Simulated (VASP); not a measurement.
CaB$_{6}$ (cab6) is relaxed at rising pressure, each step from the one before. Symmetry mostly holds the structure type, and other phases were not tried. The 30 GPa step was run with a denser mesh (8×8×8) and Methfessel–Paxton smearing of 0.1 eV, the others with 6×6×6 and Gaussian smearing of 0.05 eV, which can leave a small step in the series.

Data:

Space group Pm-3m (No. 221); a = b = c = 4.1272 Å, α = β = γ = 90.00°

| atom | site | symmetry | x | y | z |
|---|---|---|---|---|---|
| Ca | 1a | m-3m | 0.0000 | 0.0000 | 0.0000 |
| B | 6f | 4m.m | 0.2014 | 0.5000 | 0.5000 |

These are PBEsol GGA, VASP's PBE PAW potentials (set 64) (plane waves; VASP) values and carry that method's errors. Run with 620 eV cut-off, 6×6×6 Γ-centred mesh, Gaussian smearing of 0.050 eV, potentials Ca_sv B.

```json
[
 {"P (GPa)": "0", "V (Å³/atom)": "10.04", "H − H(0) (eV/atom)": "0.000", "space group": "Pm-3m", "k-mesh": "6×6×6"},
 {"P (GPa)": "5", "V (Å³/atom)": "___", "H − H(0) (eV/atom)": "___", "space group": "Pm-3m", "k-mesh": "6×6×6"},
 {"P (GPa)": "10", "V (Å³/atom)": "___", "H − H(0) (eV/atom)": "___", "space group": "Pm-3m", "k-mesh": "6×6×6"},
 {"P (GPa)": "20", "V (Å³/atom)": "9.03", "H − H(0) (eV/atom)": "1.187", "space group": "Pm-3m", "k-mesh": "6×6×6"},
 {"P (GPa)": "30", "V (Å³/atom)": "8.65", "H − H(0) (eV/atom)": "1.738", "space group": "Pm-3m", "k-mesh": "8×8×8"},
 {"P (GPa)": "45", "V (Å³/atom)": "8.18", "H − H(0) (eV/atom)": "2.526", "space group": "Pm-3m", "k-mesh": "6×6×6"}
]
```

**Question.** Some entries are withheld; supply them.

**Answer.** 
- 10, V (Å³/atom): 9.48
- 10, H − H(0) (eV/atom): 0.609
- 5, V (Å³/atom): 9.75
- 5, H − H(0) (eV/atom): 0.309

Pressures at which the relaxation failed are left out.

The compound is CaB6 in the cab6 structure.
